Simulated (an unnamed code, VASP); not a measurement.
# Cross-check of BN between VASP and the unnamed code, part 3 of 3

One calculation is typed for both programs; each brings its own data sets. How far apart do they land? Of the first pair: The structure shown is the end of the unnamed-code relaxation below.

VASP 6.6.1 and the unnamed code.

So far. Step 3 (VASP: single point, PBE with D3(BJ), relaxed cell, pair …): The run ends at a pressure of 0.09 GPa, with forces up to 3.8e-4 eV/Å.

**6. VASP: single point, PBE with D3(BJ), start cell, pair 2 (continued)**

Level of this step: PBE with D3(BJ); plane waves and PAW (B, N) (VASP).

Numbers of over 12 decimals in the logs are rounded to 6 here.

OUTCAR, selected parts (step 6):

```text
 Edisp (eV)   -1.55069

  Total       2.13447     2.13447    -0.15285     0.00000    -0.00000     0.00000
  in kB      11.06508    11.06509    -0.79235     0.00000    -0.00000     0.00000
  external pressure =        7.11 kB  Pullay stress =        0.00 kB

 POSITION                                       TOTAL-FORCE (eV/Angst)
 -----------------------------------------------------------------------------------
      0.00000      1.44337      8.00000         0.000000      0.000000      0.022804
      1.25000      0.72169     11.33001         0.000000      0.000000      0.003656
      0.00000      1.44337     14.66001        -0.000000     -0.000000      0.000391
      1.25000      0.72169     17.98999        -0.000000     -0.000000     -0.000391
      0.00000      1.44337     21.31999        -0.000000     -0.000000     -0.003656
      1.25000      0.72169     24.65000        -0.000000     -0.000000     -0.022804
      1.25000      0.72169      8.00000         0.000000      0.000000     -0.024180
      0.00000      1.44337     11.33001        -0.000000      0.000000      0.002582
      1.25000      0.72169     14.66001        -0.000000      0.000000      0.000075
      0.00000      1.44337     17.98999         0.000000      0.000000     -0.000075
      1.25000      0.72169     21.31999         0.000000     -0.000000     -0.002582
      0.00000      1.44337     24.65000         0.000000     -0.000000      0.024180
 -----------------------------------------------------------------------------------
    total drift:                               -0.000000      0.000000     -0.000031

  FREE ENERGIE OF THE ION-ELECTRON SYSTEM (eV)
  ---------------------------------------------------
  free  energy   TOTEN  =      -107.0270328099 eV

  energy  without entropy=     -107.0270328099  energy(sigma->0) =     -107.02703281

[... 1 part as in an earlier step ...]

[... 2 further parts left out ...]
[key lines of the parts left out:]
E-fermi :  -0.8462
```

The run ends at a pressure of 0.71 GPa, with forces up to 0.024 eV/Å.

**7. Side by side**

What differs besides the data sets and the points named for the pairs above, as far as they apply: the unnamed code takes its cutoff from its data sets, VASP runs at 520 eV. Total energies have different zeros and are not compared.

Where the cell holds vacuum, a pressure given here is an average over it and none of the material.

**8. The unnamed code: relaxation, PBE with D3(BJ)**

This run makes the geometry at which the two programs are then compared.

The structure compared here is the end of the unnamed-code relaxation.

This is the run of step 5 again, met here at its other cell.

**9. VASP: single point, PBE with D3(BJ), relaxed cell, pair 3**

The same cell, functional, mesh and smearing now go to VASP, with its own data sets.

INCAR

```
SYSTEM = BN
PREC = Accurate
ENCUT = 520
EDIFF = 1E-06
NELM = 120
ISMEAR = 0
SIGMA = 0.02
LREAL = .FALSE.
ALGO = Normal
GGA = PE
IVDW = 12
NBANDS = 36
LORBIT = 11
LWAVE = .FALSE.
LCHARG = .FALSE.
ISIF = 2
LDIPOL = .TRUE.
IDIPOL = 3
DIPOL = 0.5 0.5 0.286
LVHAR = .TRUE.
LASPH = .TRUE.
GGA_COMPAT = .FALSE.
EFERMI = MIDGAP
NELMDL = -8
KPAR = 2
```

POSCAR

```
BN
1.0
    2.5062483547      0.0000000000      0.0000000000
   -1.2531241774      2.1704747434      0.0000000000
    0.0000000000      0.0000000000     57.0999962000
B N
6 6
Direct
    0.3333333333      0.6666666667      0.1405404218
    0.6666666667      0.3333333333      0.1988980900
    0.3333333333      0.6666666667      0.2569133254
    0.6666666667      0.3333333333      0.3148905655
    0.3333333333      0.6666666667      0.3729058009
    0.6666666667      0.3333333333      0.4312634691
    0.6666666667      0.3333333333      0.1405115054
    0.3333333333      0.6666666667      0.1988966677
    0.6666666667      0.3333333333      0.2569133767
    0.3333333333      0.6666666667      0.3148905142
    0.6666666667      0.3333333333      0.3729072232
    0.3333333333      0.6666666667      0.4312923856
```

KPOINTS

```
Automatic mesh
0
Gamma
12 12 1
0 0 0
```

The projector-augmented-wave data sets are B and N (PBE family, release 64).

Command:

```
$ mpirun -np 2 vasp_std
```

What it wrote:

```text
[... set-up lines as in an earlier step ...]
 entering main loop
       N       E                     dE             d eps       ncg     rms          rms(c)
DAV:   1     0.398637858345E+03    0.39864E+03   -0.20056E+04  1448   0.107E+03
DAV:   2    -0.624827549423E+02   -0.46112E+03   -0.43053E+03  1996   0.271E+02
DAV:   3    -0.114781126762E+03   -0.52298E+02   -0.51811E+02  1740   0.101E+02
DAV:   4    -0.116230039671E+03   -0.14489E+01   -0.14455E+01  1724   0.201E+01
[...]
DAV:  26    -0.105485818847E+03   -0.17404E-05   -0.16992E-08  1172   0.562E-04    0.124E-04
DAV:  27    -0.105485819975E+03   -0.11285E-05   -0.47398E-09  1104   0.326E-04    0.611E-05
DAV:  28    -0.105485820451E+03   -0.47596E-06   -0.71599E-10  1080   0.221E-04
   1 F= -.10703372E+03 E0= -.10703372E+03  d E =0.000000E+00
```

Hardware: 2 MPI ranks of Intel Xeon Platinum 8375C at 2.90GHz (Ice Lake), shared host.

From OUTCAR (step 9):

```text
 Edisp (eV)   -1.54790

  Total       0.30222     0.30222    -0.10090    -0.00000     0.00000    -0.00000
  in kB       1.55890     1.55890    -0.52048    -0.00000     0.00000    -0.00000
  external pressure =        0.87 kB  Pullay stress =        0.00 kB

 POSITION                                       TOTAL-FORCE (eV/Angst)
 -----------------------------------------------------------------------------------
     -0.00000      1.44698      8.02486        -0.000000      0.000000     -0.000487
      1.25312      0.72349     11.35708        -0.000000      0.000000      0.000482
     -0.00000      1.44698     14.66975         0.000000     -0.000000      0.000252
      1.25312      0.72349     17.98025         0.000000      0.000000     -0.000252
     -0.00000      1.44698     21.29292         0.000000     -0.000000     -0.000482
      1.25312      0.72349     24.62514         0.000000     -0.000000      0.000487
      1.25312      0.72349      8.02321        -0.000000      0.000000     -0.000052
     -0.00000      1.44698     11.35700         0.000000      0.000000     -0.000617
      1.25312      0.72349     14.66975        -0.000000      0.000000     -0.000244
     -0.00000      1.44698     17.98025         0.000000     -0.000000      0.000244
      1.25312      0.72349     21.29300        -0.000000     -0.000000      0.000617
     -0.00000      1.44698     24.62679         0.000000     -0.000000      0.000052
 -----------------------------------------------------------------------------------
    total drift:                               -0.000000      0.000000     -0.000017

  FREE ENERGIE OF THE ION-ELECTRON SYSTEM (eV)
  ---------------------------------------------------
  free  energy   TOTEN  =      -107.0337218198 eV

  energy  without entropy=     -107.0337218198  energy(sigma->0) =     -107.03372182

[... 1 part as in an earlier step ...]

[... 2 further parts left out ...]
[key lines of the parts left out:]
E-fermi :  -0.8810
```

The run ends at a pressure of 0.09 GPa, with forces up to 6.2e-4 eV/Å.

**10. Differences**

Both answers:

| quantity | unnamed code | VASP | difference |
| --- | --- | --- | --- |
| gap on the k mesh (eV) | 4.280 | 4.277 | +0.003 |

A gap on the mesh is an upper bound, since the band edges may lie between its points. Where the cell holds vacuum, a pressure given here is an average over it and none of the material.

**11. Summary of results**

```yaml
difference_in_gap_on_the_k_mesh_single_point_pbe_with_d3_bj_relaxed_cell_pair_1: 0.0033 eV
r_m_s_force_difference_single_point_pbe_with_d3_bj_start_cell_pair_2: 0.13 meV/Å
difference_in_gap_on_the_k_mesh_single_point_pbe_with_d3_bj_relaxed_cell_pair_3: 0.0034 eV
```

What this shows: The difference in gap on the k mesh is 0.0034 eV (single point, PBE with D3(BJ), relaxed cell, pair 3), within the 0.08 eV picked in this series as the mark of a large difference. How closely two codes agree says nothing of how well the functional describes the real material.

[Lines on the potential files, build, host, timing and source positions are cut from VASP's logs without a mark.]

[Logs are printed without paths, hosts, clocks, repeated set-up lines and the standing remarks that a program may print on its own settings, such as how far it seeks lower states.]

[Hosts, paths, dates, database ids (printed as entryN), source tags and the programs' standing remarks are cut or masked in the printed files.]

[VASP runs that did not converge can be left out without a line of their own.]
